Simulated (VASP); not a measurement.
Calculation: PBE GGA, VASP's PBE PAW potentials (set 64) (plane waves; VASP).

A VASP calculation is set up with these files.

KPOINTS:
```
Automatic mesh
0
Gamma
1 1 1
0 0 0
```

### POSCAR
```
LiZn35O35
1
    4.9323206973    -8.5430314063     0.0000000000
    4.9323206973     8.5430314063     0.0000000000
    0.0000000000     0.0000000000    10.5847754337
Zn O Li
35 35 1
Direct
  0.2236232506   0.1112373600   0.2502204885
  0.1114380144   0.2226992134   0.0002941841
  0.2228252044   0.1117267035   0.7504672820
  0.1062285811   0.2181587878   0.4995303442
  0.2179297651   0.4424190082   0.2487927858
  0.1112405177   0.5553675265   0.0001371790
  0.2279207730   0.4474230176   0.7483731823
  0.1063174956   0.5549654660   0.4994432933
  0.2235288563   0.7790766403   0.2501752970
  0.1111301124   0.8889132607   0.0005718776
  0.2229014981   0.7777792992   0.7503065227
  0.1117386282   0.8892483360   0.5009470607
  0.5548098094   0.1108410768   0.2509042683
  0.4449465993   0.2230320483   0.0004038290
  0.5555390579   0.1110907159   0.7507639465
  0.4464473354   0.2265842677   0.5012568954
  0.5541581356   0.4444836893   0.2551042004
  0.4438874707   0.5553734767   0.0014465396
  0.5542675385   0.4461823731   0.7491780136
  0.5541844926   0.7766749865   0.2551764397
  0.4448517209   0.8886073614   0.0003310103
  0.5542508123   0.7749339931   0.7491069617
  0.4464787776   0.8865777072   0.5011678706
  0.8858746820   0.1087099142   0.2496030975
  0.7776051752   0.2222011898   0.0004581374
  0.8890413374   0.1112651030   0.7507613153
  0.7742628240   0.2205937687   0.5008152412
  0.8855936197   0.4438932524   0.2496287449
  0.7767686193   0.5555989408   0.0001323391
  0.8889094397   0.4444935118   0.7507777999
  0.7752291168   0.5550854917   0.5002692735
  0.8883499690   0.7776617803   0.2505242944
  0.7768731556   0.8880098763   0.0002138005
  0.8888264812   0.7777866714   0.7506766250
  0.7751012039   0.8870359995   0.5002382360
  0.2216817201   0.1133350913   0.4403358756
  0.1103361203   0.2219577544   0.1918673967
  0.2217828040   0.1113952866   0.9400089673
  0.1121457070   0.2241222529   0.6872275337
  0.1100544884   0.5550488117   0.1917661007
  0.2216724072   0.4441881912   0.9398761885
  0.1119901460   0.5546890964   0.6870827099
  0.2217450274   0.7751464461   0.4402788198
  0.1114699265   0.8891284308   0.1903815458
  0.2216847632   0.7770143602   0.9398435345
  0.1117311145   0.8892341644   0.6901726737
  0.5529904750   0.1098232372   0.4402368896
  0.4444999692   0.2228398093   0.1896870536
  0.5554506390   0.1110952591   0.9402262046
  0.4446340163   0.2222131624   0.6910355876
  0.5566848172   0.4446041042   0.4411554770
  0.4391044218   0.5530483453   0.1933028907
  0.5549967996   0.4449080324   0.9400460532
  0.4457606967   0.5563113119   0.6895504505
  0.5566449031   0.7787846208   0.4411565537
  0.4444189044   0.8885361967   0.1895952602
  0.5550948413   0.7769063269   0.9399623616
  0.4446468273   0.8892221026   0.6908579520
  0.8878196769   0.1116085261   0.4393210756
  0.7773681514   0.2220999150   0.1898227303
  0.8895476657   0.1112784123   0.9402938925
  0.7781917554   0.2224700779   0.6901187006
  0.8879285527   0.4431536961   0.4392887096
  0.7760475730   0.5556205774   0.1895157617
  0.8893511097   0.4449752688   0.9401688892
  0.7787831895   0.5558198252   0.6902449468
  0.8904174075   0.7786948047   0.4399535881
  0.7761943295   0.8874700371   0.1895918096
  0.8891647806   0.7779635842   0.9398637783
  0.7788279461   0.8898454076   0.6902783151
  0.4803002560   0.5735106581   0.5099203449
```

**INCAR**
```
! general
SYSTEM    =LiZn35O35
PREC      =Normal
ENCUT     =400
LREAL     =Auto
LASPH     =.True.
ISYM      =0

! electronic loop
EDIFF     =1E-6
NELM      =100
NELMIN    =4
ALGO      =Fast
LMAXMIX   =4

! smearing
ISMEAR    =0
SIGMA     =0.05

! functional
GGA       =PE

! spin
ISPIN     =2
MAGMOM    =71*0.0423
NUPDOWN   =3

! output
LWAVE     =.False.
LCHARG    =.False.
LORBIT    =11

! other
LHYPERFINE=.True.
```

POTCAR, in this order: Zn O Li (PBE.64 set). Program: vasp_gam. Read from the step before: WAVECAR.

The run wrote:

### OSZICAR
```
       N       E                     dE             d eps       ncg     rms          rms(c)
DAV:   1    -0.311743514168E+03   -0.31174E+03   -0.24537E-05  1784   0.580E-02    0.984E-03
RMM:   2    -0.311743513601E+03    0.56720E-06   -0.11251E-05  1693   0.973E-03    0.332E-03
RMM:   3    -0.311743513672E+03   -0.70853E-07   -0.13009E-06  1102   0.269E-03    0.194E-03
RMM:   4    -0.311743513638E+03    0.34532E-07   -0.30671E-07  1032   0.136E-03
   1 F= -.31174351E+03 E0= -.31172910E+03  d E =-.288233E-01  mag=     3.0000
```

### OUTCAR
```
------------------------ aborting loop because EDIFF is reached ----------------------------------------
  FORCE on cell =-STRESS in cart. coord.  units (eV):
  Direction    XX          YY          ZZ          XY          YZ          ZX
  --------------------------------------------------------------------------------------
  Total      -21.2141676    -21.8035187    -23.8884276     -0.9770350     -0.5130495      0.8797404
  in kB      -38.1032153    -39.1617612    -42.9065103     -1.7548733     -0.9214990      1.5801204
  external PRESSURE =     -40.0571623 kB  Pullay stress =       0.0000000 kB
  volume of cell :      892.02
      direct lattice vectors                 reciprocal lattice vectors
     4.932320697 -8.543031406  0.000000000     0.101372159 -0.058527234  0.000000000
     4.932320697  8.543031406  0.000000000     0.101372159  0.058527234  0.000000000
     0.000000000  0.000000000 10.584775434     0.000000000  0.000000000  0.094475316
 POSITION                                       TOTAL-FORCE (eV/Angst)
 -----------------------------------------------------------------------------------
      1.65164     -0.96012      2.64853        -0.007357      0.005354      0.002929
      1.64807      0.95051      0.00311        -0.008903      0.007505     -0.011598
      1.65012     -0.94912      7.94353        -0.007099     -0.008881     -0.014104
      1.59998      0.95622      5.28742         0.011856     -0.000243     -0.012043
      3.25705      1.91782      2.63342         0.014546     -0.002618      0.007013
      3.28792      3.79419      0.00145        -0.005096      0.001297     -0.005051
      3.33101      1.87521      7.92136         0.018627     -0.017370     -0.000347
      3.26166      3.83281      5.28650        -0.002366     -0.014738     -0.015775
      4.94517      4.74606      2.64805        -0.010971      0.002315     -0.001500
      4.93253      6.64463      0.00605        -0.004185      0.002345     -0.011959
      4.93568      4.74034      7.94183         0.001406      0.018427     -0.012547
      4.93719      6.64229      5.30241         0.004768     -0.000813      0.000994
      3.28320     -3.79284      2.65577        -0.008663      0.001081     -0.009132
      3.29468     -1.89582      0.00427         0.005410     -0.001773     -0.002072
      3.28803     -3.79694      7.94667         0.007019      0.001476     -0.000112
      3.31961     -1.87830      5.30569         0.012755      0.009671     -0.010255
      4.92562     -0.93695      2.70022         0.000650      0.005768      0.004440
      4.92868      0.95243      0.01531         0.011639     -0.005650      0.008193
      4.93454     -0.92337      7.92988         0.006165     -0.003740      0.005183
      6.56423      1.90074      2.70099        -0.006030     -0.007196     -0.008561
      6.57705      3.79102      0.00350         0.005120     -0.003672     -0.003749
      6.55597      1.88530      7.92913         0.009745     -0.016408      0.010312
      6.57506      3.75978      5.30475        -0.001132     -0.008156     -0.012210
      4.90561     -6.63934      2.64199        -0.000169      0.008637     -0.005873
      4.93137     -4.74483      0.00485        -0.011383      0.004178     -0.020690
      4.93383     -6.64457      7.94664         0.000329      0.010536     -0.003086
      4.90695     -4.73001      5.30102         0.008181     -0.002262     -0.005592
      6.55746     -3.77346      2.64226        -0.000191      0.001574     -0.009841
      6.57166     -1.88946      0.00140        -0.004223      0.000713     -0.001394
      6.57677     -3.79666      7.94681        -0.006531     -0.007896     -0.016808
      6.56154     -1.88069      5.29524         0.004294      0.002605     -0.015729
      8.21730     -0.94561      2.65174        -0.008198     -0.001801      0.001561
      8.21174      0.94944      0.00226        -0.000108      0.009756     -0.004934
      8.22027     -0.94862      7.94574         0.007707     -0.001243     -0.021262
      8.19819      0.95626      5.29491         0.003029     -0.015161     -0.004414
      1.65241     -0.92561      4.66086         0.010745     -0.005280      0.004563
      1.63898      0.95359      2.03087         0.000059      0.011875      0.008434
      1.64334     -0.94304      9.94978         0.000878      0.012531      0.005285
      1.65858      0.95662      7.27415         0.003131      0.005036     -0.007405
      3.28050      3.80160      2.02980        -0.006935     -0.003780      0.008356
      3.28424      1.90096      9.94838        -0.003513      0.006342      0.003764
      3.28828      3.78199      7.27262         0.001703     -0.001893      0.000169
      4.91699      4.72773      4.66025         0.009003     -0.002397      0.004146
      4.93527      6.64356      2.01515        -0.011288      0.009659      0.009196
      4.92590      4.74420      9.94803        -0.009522     -0.010006      0.008846
      4.93708      6.64223      7.30532         0.007806     -0.005225     -0.000095
      3.26921     -3.78599      4.65981        -0.007825      0.010281      0.009540
      3.29153     -1.89365      2.00779         0.001513     -0.006294      0.012240
      3.28762     -3.79614      9.95208         0.001511     -0.003080     -0.001244
      3.28910     -1.90015      7.31446         0.007281      0.011112     -0.005121
      4.93868     -0.95751      4.66953        -0.002776      0.008319      0.011492
      4.89362      0.97343      2.04607        -0.009808      0.003169     -0.003154
      4.93185     -0.94049      9.95018        -0.006497      0.006137      0.009233
      4.94254      0.94444      7.29874         0.000745     -0.001403     -0.021607
      6.58677      1.89775      4.66954        -0.014323     -0.006091      0.011156
      6.57456      3.79411      2.00682         0.006666     -0.000134      0.015829
      6.56986      1.89494      9.94929        -0.009981      0.005137      0.014566
      6.57907      3.79802      7.31258        -0.007305     -0.012321      0.003981
      4.92950     -6.63120      4.65011         0.017537     -0.006965     -0.000602
      4.92970     -4.74367      2.00923        -0.016674      0.008387      0.011919
      4.93640     -6.64878      9.95280         0.011806      0.003891     -0.005880
      4.93559     -4.74755      7.30475         0.000627      0.001730      0.005482
      6.56532     -3.79973      4.64977         0.006470     -0.006383      0.002831
      6.56821     -1.88311      2.00598        -0.000467      0.000762      0.015079
      6.58133     -3.79632      9.95148         0.007037     -0.015013      0.001446
      6.58269     -1.90478      7.30609        -0.006619     -0.005066      0.011222
      8.23260     -0.95445      4.65681        -0.008931      0.001886      0.014081
      8.20573      0.95063      2.00679        -0.007069      0.003356      0.011968
      8.22281     -0.95000      9.94825         0.005905     -0.003708      0.018209
      8.23043      0.94843      7.30644        -0.002732      0.007411      0.007404
      5.19773      0.79630      5.39739        -0.008801      0.004400      0.004684
 -----------------------------------------------------------------------------------
    total drift:                                0.037528     -0.028816      0.150251
  FREE ENERGIE OF THE ION-ELECTRON SYSTEM (eV)
  ---------------------------------------------------
  free  energy   TOTEN  =      -311.7435136376 eV

  energy  without entropy=     -311.7146903072  energy(sigma->0) =     -311.72910197

 total charge

# of ion       s       p       d       tot
------------------------------------------
    1        0.448   0.453   9.886  10.787
    2        0.449   0.452   9.884  10.784
    3        0.447   0.450   9.883  10.780
    4        0.476   0.414   9.848  10.738
    5        0.472   0.417   9.849  10.739
    6        0.449   0.452   9.883  10.784
    7        0.448   0.455   9.884  10.787
    8        0.477   0.415   9.848  10.739
    9        0.448   0.453   9.886  10.787
   10        0.449   0.451   9.883  10.784
   11        0.447   0.450   9.883  10.781
   12        0.446   0.447   9.883  10.776
   13        0.448   0.451   9.883  10.783
...
```
(Selected blocks of OUTCAR.)

### OUTCAR
```
 val. band max:        2.3889116748   @ k =   0.0000   0.0000   0.0000

 cond. band min:       0.7420534438   @ k =   0.0000   0.0000   0.0000


 Fermi energy:         2.6757823495

 spin component 1

 k-point     1 :       0.0000    0.0000    0.0000
  band No.  band energies     occupation
      1     -17.0284      1.00000
      2     -16.7391      1.00000
      3     -16.7148      1.00000
      4     -16.6831      1.00000
      5     -16.6395      1.00000
      6     -16.6070      1.00000
      7     -16.5811      1.00000
      8     -16.5666      1.00000
      9     -16.5300      1.00000
     10     -16.5015      1.00000
     11     -16.4747      1.00000
     12     -16.4745      1.00000
     13     -16.4685      1.00000
     14     -16.4214      1.00000
     15     -16.4154      1.00000
     16     -16.4128      1.00000
     17     -16.3806      1.00000
     18     -16.3798      1.00000
     19     -16.3777      1.00000
     20     -16.3629      1.00000
     21     -16.3497      1.00000
     22     -16.3276      1.00000
     23     -16.2819      1.00000
     24     -16.2732      1.00000
     25     -16.2703      1.00000
     26     -16.2613      1.00000
     27     -16.2514      1.00000
     28     -16.2487      1.00000
     29     -16.2398      1.00000
     30     -16.2276      1.00000
     31     -16.2219      1.00000
     32     -16.1935      1.00000
     33     -15.9073      1.00000
     34     -15.8646      1.00000
     35     -15.8582      1.00000
     36      -5.2350      1.00000
     37      -5.1911      1.00000
     38      -5.1862      1.00000
     39      -5.1695      1.00000
     40      -5.1680      1.00000
     41      -5.1421      1.00000
     42      -5.1156      1.00000
     43      -5.1076      1.00000
     44      -5.1050      1.00000
     45      -5.0943      1.00000
     46      -5.0930      1.00000
     47      -5.0821      1.00000
     48      -5.0803      1.00000
     49      -5.0668      1.00000
...
```

At this cut-off the stress carries a Pulay error, which pulls relaxed volumes low.  The supercell is sampled at Γ alone, which is coarse: total energies, pressure and levels can be off, energies of defects by several tenths of an eV.

The cell is a supercell with a defect, built from ZnO (wurtzite): Li_Zn-vac_O. It is neutral, and NUPDOWN holds it in a high-spin state with three unpaired electrons. The highest filled spin-up level (2.39 eV) lies above the lowest empty spin-down level (0.74 eV), so this is an excited state, and its energy isn't that of the defect's ground state.
